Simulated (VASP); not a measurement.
# MgS (I-4m2) in VASP: notebook

The runs below take MgS through single point, with PBEsol.

Program: VASP 6.6.1. These are calculated values, not measurements. Logs are shortened: lines on timing, memory, paths and dates and some standing lists are left out, and cuts for length are marked.

## (1) The crystal as given

Symmetry: I-4m2, No. 119, tetragonal system. Conventional cell: a = 4.002 Å, b = 4.002 Å, c = 5.640 Å, α = 90.00°, β = 90.00°, γ = 90.00°. Mg (site symmetry -4m2) has 4 S at 2.45 Å as nearest neighbours. S (site symmetry -4m2) is surrounded by 4 Mg at 2.45 Å.

The cell was built by a generator and needn't be a form met in nature.

## (2) Single point, PBEsol

The input, INCAR:

```
SYSTEM = MgS
  PREC = Accurate
  ENCUT = 520
  EDIFF = 1E-6
  ISMEAR = 0
  SIGMA = 0.01
  LREAL = .FALSE.
  LASPH = .TRUE.
  NELM = 80
  ALGO = Normal
  ISIF = 2
  LWAVE = .FALSE.
  LCHARG = .TRUE.
  GGA = PS
  LELF = .TRUE.
  LVHAR = .TRUE.
  NBANDS = 16
```

The input, KPOINTS:

```
Automatic mesh
0
G
  6 6 4
  0 0 0
```

The input, POSCAR:

```
MgS
1.0
    4.0020000000      0.0000000000      0.0000000000
    0.0000000000      4.0020000000      0.0000000000
    0.0000000000      0.0000000000      5.6399343042
Mg S
2 2
Direct
    0.0000000000      0.0000000000      0.0000000000
    0.5000000000      0.5000000000      0.5000000000
    0.5000000000      0.0000000000      0.2500000000
    0.0000000000      0.5000000000      0.7500000000
```

Potentials or basis: VASP PAW PBE potentials, release 64 (Mg, S).

Run with:

```sh
> cat potpaw_PBE.64/Mg/POTCAR potpaw_PBE.64/S/POTCAR > POTCAR
> mpirun -np 1 vasp_std > vasp.out
```

OUTCAR:

```text
SYSTEM = MgS
   PREC = Accurate
   ENCUT = 520
   EDIFF = 1E-6
   ISMEAR = 0
   LREAL = .FALSE.
   LASPH = .TRUE.
   NELM = 80
   ISIF = 2
   GGA = PS

 ion  position               nearest neighbor table
   1  0.000  0.000  0.000-   3 2.45   4 2.45   4 2.45   3 2.45
   2  0.500  0.500  0.500-   3 2.45   4 2.45   3 2.45   4 2.45
   3  0.500  0.000  0.250-   1 2.45   2 2.45   2 2.45   1 2.45
   4  0.000  0.500  0.750-   1 2.45   2 2.45   1 2.45   2 2.45

  LATTYP: Found a simple tetragonal cell.
 ALAT       =     4.0020000000
 C/A-ratio  =     1.4092789366

  Lattice vectors:

 A1 = (   4.0020000000,   0.0000000000,   0.0000000000)
 A2 = (   0.0000000000,   4.0020000000,   0.0000000000)
 A3 = (   0.0000000000,   0.0000000000,   5.6399343042)

Analysis of symmetry for initial positions (statically):
=====================================================================
 Subroutine PRICEL returns following result:

  LATTYP: Found a body centered tetragonal cell.
 ALAT       =     4.0020000000
 C/A-ratio  =     1.4092789366

  Lattice vectors:

 A1 = (  -2.0010000000,  -2.0010000000,  -2.8199671521)
 A2 = (   2.0010000000,   2.0010000000,  -2.8199671521)
 A3 = (   2.0010000000,  -2.0010000000,   2.8199671521)

   2 primitive cells build up your supercell.

 Routine SETGRP: Setting up the symmetry group for a
 simple tetragonal supercell.

 Subroutine GETGRP returns: Found  8 space group operations
 (whereof  8 operations were pure point group operations)
 out of a pool of 16 trial point group operations.

The static configuration has the point symmetry D_2d.

Analysis of symmetry for dynamics (positions and initial velocities):
=====================================================================
 Subroutine PRICEL returns following result:

  LATTYP: Found a body centered tetragonal cell.
 ALAT       =     4.0020000000
 C/A-ratio  =     1.4092789366

  Lattice vectors:

 A1 = (  -2.0010000000,  -2.0010000000,  -2.8199671521)
 A2 = (   2.0010000000,   2.0010000000,  -2.8199671521)
 A3 = (   2.0010000000,  -2.0010000000,   2.8199671521)

   2 primitive cells build up your supercell.

 Routine SETGRP: Setting up the symmetry group for a
 simple tetragonal supercell.

 Subroutine GETGRP returns: Found  8 space group operations
 (whereof  8 operations were pure point group operations)
 out of a pool of 16 trial point group operations.

The dynamic configuration has the point symmetry D_2d.

 Subroutine INISYM returns: Found  8 space group operations
 (whereof  8 operations are pure point group operations),
 and found     2 'primitive' translations

----------------------------------------------------------------------------------------

                                     Primitive cell

  volume of cell :      45.1646

  direct lattice vectors                    reciprocal lattice vectors
    -2.001000000 -2.001000000 -2.819967152    -0.000000000 -0.249875062 -0.177307030
     2.001000000  2.001000000 -2.819967152     0.249875062  0.000000000 -0.177307030
     2.001000000 -2.001000000  2.819967152     0.249875062 -0.249875062  0.000000000

  length of vectors
     3.995023997  3.995023997  3.995023997     0.306390812  0.306390812  0.353376702

  position of ions in fractional coordinates (direct lattice)
     0.000000000  0.000000000  0.000000000
     0.750000000  0.250000000  0.500000000

  ion indices of the primitive-cell ions
   primitive index   ion index
                 1           1
                 2           3

----------------------------------------------------------------------------------------

 KPOINTS: Automatic mesh

Automatic generation of k-mesh.
 Grid dimensions read from file:
 generate k-points for:    6    6    4

 Generating k-lattice:

  Cartesian coordinates                     Fractional coordinates (reciprocal lattice)
     0.041645844  0.000000000  0.000000000     0.166666667  0.000000000  0.000000000
     0.000000000  0.041645844  0.000000000     0.000000000  0.166666667  0.000000000
     0.000000000  0.000000000  0.044326757     0.000000000  0.000000000  0.250000000

  Length of vectors
     0.041645844  0.041645844  0.044326757

  Shift w.r.t. Gamma in fractional coordinates (k-lattice)
     0.000000000  0.000000000  0.000000000

 Subroutine IBZKPT returns following result:
 ===========================================

 Found     30 irreducible k-points:

 Following reciprocal coordinates:
            Coordinates               Weight
  0.000000  0.000000  0.000000      1.000000
  0.166667  0.000000  0.000000      4.000000
  0.333333  0.000000  0.000000      4.000000
  0.500000  0.000000  0.000000      2.000000
  0.166667  0.166667  0.000000      4.000000
  0.333333  0.166667  0.000000      8.000000
[... 16 lines left out ...]
  0.333333  0.000000  0.500000      4.000000
  0.500000  0.000000  0.500000      2.000000
 [... further k-points ...]
   k-points           NKPTS =     30   k-points in BZ     NKDIM =     30   number of bands    NBANDS=     16
   number of dos      NEDOS =    301   number of ions     NIONS =      4
   total plane-waves  NPLWV =  37800
   dimension x,y,z NGX =    30 NGY =   30 NGZ =   42
   dimension x,y,z NGXF=    60 NGYF=   60 NGZF=   84
   ions per type =               2   2
   NGX,Y,Z   is equivalent  to a cutoff of  12.46, 12.46, 12.38 a.u.
   NGXF,Y,Z  is equivalent  to a cutoff of  24.92, 24.92, 24.76 a.u.
 SYSTEM =  MgS
   PREC   = accura    normal or accurate (medium, high low for compatibility)
   ISTART =      0    job   : 0-new  1-cont  2-samecut
   ICHARG =      2    charge: 1-file 2-atom 10-const
   ISPIN  =      1    spin polarized calculation?
   LNONCOLLINEAR =      F non collinear calculations
   LSORBIT =      F    spin-orbit coupling
   LASPH  =      T    aspherical Exc in radial PAW
   ENCUT  =  520.0 eV  38.22 Ry    6.18 a.u.   7.44  7.44 10.49*2*pi/ulx,y,z
   NELM   =     80;   NELMIN=  2; NELMDL= -5     # of ELM steps
   EDIFF  = 0.1E-05   stopping-criterion for ELM
   LREAL  =      F    real-space projection
   EDIFFG = 0.1E-04   stopping-criterion for IOM
   NSW    =      0    number of steps for IOM
   IBRION =     -1    ionic relax: 0-MD 1-quasi-New 2-CG
   NFREE  =      0    steps in history (QN), initial steepest desc. (CG)
   ISIF   =      2    stress and relaxation
   ISYM   =      2    0-nonsym 1-usesym 2-fastsym
   POTIM  = 0.5000    time-step for ionic-motion
   TEBEG  =    0.0;   TEEND  =   0.0 temperature during run
   PSTRESS=    0.0 pullay stress
   NELECT =      16.0000    total number of electrons
   NUPDOWN=      -1.0000    fix difference up-down
   EMIN   =  10.00;   EMAX   =-10.00  energy-range for DOS
   EFERMI =   0.00;   METHOD = LEGACY
   ISMEAR =     0;   SIGMA  =   0.01  broadening in eV -4-tet -1-fermi 0-gaus
   EFERMI_NEDOS =   21; number of points for ismear=-14 and -15
   IALGO  =     38    algorithm
   IMIX   =      4    mixing-type and parameters
     AMIX     =   0.40;   BMIX     =  1.00
     AMIX_MAG =   1.60;   BMIX_MAG =  1.00
  volume/ion in A,a.u.               =      22.58       152.39
  Fermi-wavevector in a.u.,A,eV,Ry     =   0.919402  1.737418 11.501004  0.845300
  Thomas-Fermi vector in A             =   2.044592
   LORBIT       =      0    0 simple, 1 ext, 2 COOP (PROOUT), +10 PAW based schemes
   GGA     = PS    functional components
   LHFCALC =     F    Hartree Fock is set to
   AEXX    =    0.0000 exact exchange contribution
   IVDW    =     0    specifies the selected vdW correction
   LEPSILON=     F    determine dielectric tensor
   LRPA    =     F    only Hartree local field effects (RPA)
 non-spin polarized calculation
 Gauss-broadening in eV      SIGMA  =   0.01
  energy-cutoff  :      520.00
  volume of cell :       90.33
 maximum number of plane-waves:      2477
 NGX is ok and might be reduce to    30
   NGX = 15   NGY = 15   NGZ = 21

 number of electron      16.0000000 magnetization

 Free energy of the ion-electron system (eV)
  ---------------------------------------------------
  ext. energy  EPLUGINS =         0.00000000
  ---------------------------------------------------
  free energy    TOTEN  =       -17.83472666 eV

  energy without entropy =      -17.83472666  energy(sigma->0) =      -17.83472666

 E-fermi :   1.0770     XC(G=0):  -8.5947

 val. band max:        1.0363496696   @ k =   0.0000   0.0000   0.0000
 cond. band min:       4.3490159321   @ k =   0.0000   0.0000   0.0000
 fundamental gap:      3.3126662625
 Fermi energy:         1.0769741836

 k-point     1 :       0.0000    0.0000    0.0000
  band No.  band energies     occupation
      1     -10.2544      2.00000
      2      -9.3241      2.00000
      3      -1.8238      2.00000
      4      -0.0352      2.00000
      5      -0.0352      2.00000
      6       1.0273      2.00000
[... 8 lines left out ...]
     15      11.7942      0.00000
     16      11.8531      0.00000

 k-point     2 :       0.1667    0.0000    0.0000
  band No.  band energies     occupation
      1     -10.1489      2.00000
      2      -9.3249      2.00000
      3      -1.6618      2.00000
      4      -0.5370      2.00000
      5       0.0688      2.00000
      6       0.2801      2.00000
[... 8 lines left out ...]
     15      10.8988      0.00000
     16      11.2479      0.00000

 k-point     3 :       0.3333    0.0000    0.0000
  band No.  band energies     occupation
      1      -9.8785      2.00000
      2      -9.3794      2.00000
      3      -1.4153      2.00000
      4      -1.0044      2.00000
      5      -0.8229      2.00000
      6       0.3318      2.00000
[... 8 lines left out ...]
     15       9.9232      0.00000
     16      10.2186      0.00000

 k-point     4 :       0.5000    0.0000    0.0000
  band No.  band energies     occupation
      1      -9.5733      2.00000
      2      -9.5733      2.00000
      3      -1.4439      2.00000
      4      -1.4439      2.00000
      5      -0.3925      2.00000
      6      -0.3925      2.00000
[... 8 lines left out ...]
     15       9.6607      0.00000
     16       9.6607      0.00000
[... 324 lines left out ...]
 k-point    22 :       0.1667    0.0000    0.5000
  band No.  band energies     occupation
      1      -9.7612      2.00000
      2      -9.7612      2.00000
      3      -1.1284      2.00000
      4      -1.1284      2.00000
      5       0.4476      2.00000
      6       0.4476      2.00000
[... 8 lines left out ...]
     15       9.8568      0.00000
     16       9.8568      0.00000

 k-point    23 :       0.3333    0.0000    0.5000
  band No.  band energies     occupation
      1      -9.6259      2.00000
      2      -9.6259      2.00000
      3      -1.8426      2.00000
      4      -1.8426      2.00000
      5       0.5991      2.00000
      6       0.5991      2.00000
[... 8 lines left out ...]
     15       9.4466      0.00000
     16       9.4466      0.00000

 k-point    24 :       0.5000    0.0000    0.5000
  band No.  band energies     occupation
      1      -9.5538      2.00000
      2      -9.5538      2.00000
      3      -2.1692      2.00000
      4      -2.1692      2.00000
      5       0.6896      2.00000
      6       0.6896      2.00000
[... 8 lines left out ...]
     15       9.4760      0.00000
     16       9.4760      0.00000

 [... further k-points ...]
[... 5 lines left out ...]
  --------------------------------------------------------------------------------------
  -------------------------------------------------------------------------------------
  Total       -0.0834390     -0.0834390     -0.0498664      0.0000000      0.0000000      0.0000000
  in kB       -1.4799643     -1.4799643     -0.8844852      0.0000000      0.0000000      0.0000000
  external PRESSURE =      -1.2814713 kB  Pullay stress =       0.0000000 kB

 VOLUME and BASIS-vectors are now :
 -----------------------------------------------------------------------------
  energy-cutoff  :      520.00
  volume of cell :       90.33
      direct lattice vectors                 reciprocal lattice vectors
     4.002000000  0.000000000  0.000000000     0.249875062  0.000000000  0.000000000
     0.000000000  4.002000000  0.000000000     0.000000000  0.249875062  0.000000000
     0.000000000  0.000000000  5.639934304     0.000000000  0.000000000  0.177307030

 POSITION                                       TOTAL-FORCE (eV/Angst)
 -----------------------------------------------------------------------------------
      0.00000      0.00000      0.00000        -0.000000     -0.000000      0.000000
      2.00100      2.00100      2.81997        -0.000000      0.000000      0.000000
      2.00100      0.00000      1.40998        -0.000000     -0.000000      0.000000
      0.00000      2.00100      4.22995         0.000000      0.000000     -0.000000
 -----------------------------------------------------------------------------------
    total drift:                                0.000000     -0.000000     -0.000000

  FREE ENERGIE OF THE ION-ELECTRON SYSTEM (eV)
  ---------------------------------------------------
  free  energy   TOTEN  =       -17.8347266560 eV

  energy  without entropy=      -17.8347266560  energy(sigma->0) =      -17.83472666
```

It took 45 s on 1 thread of Intel Xeon Platinum 8259CL at 2.50GHz (Skylake/Cascade Lake), shared host; peak memory 0.19 GiB.

What came out:

| Quantity | Value |
| --- | --- |
| Free energy | -17.8347 eV |
| Pressure | -0.1 GPa |
| Band gap on the k mesh | 3.31 eV |

Caveat: the PAW data sets were made with another functional, which shifts forces and pressure a little. A k mesh can miss the band edges.

[end of part 1 of 2]
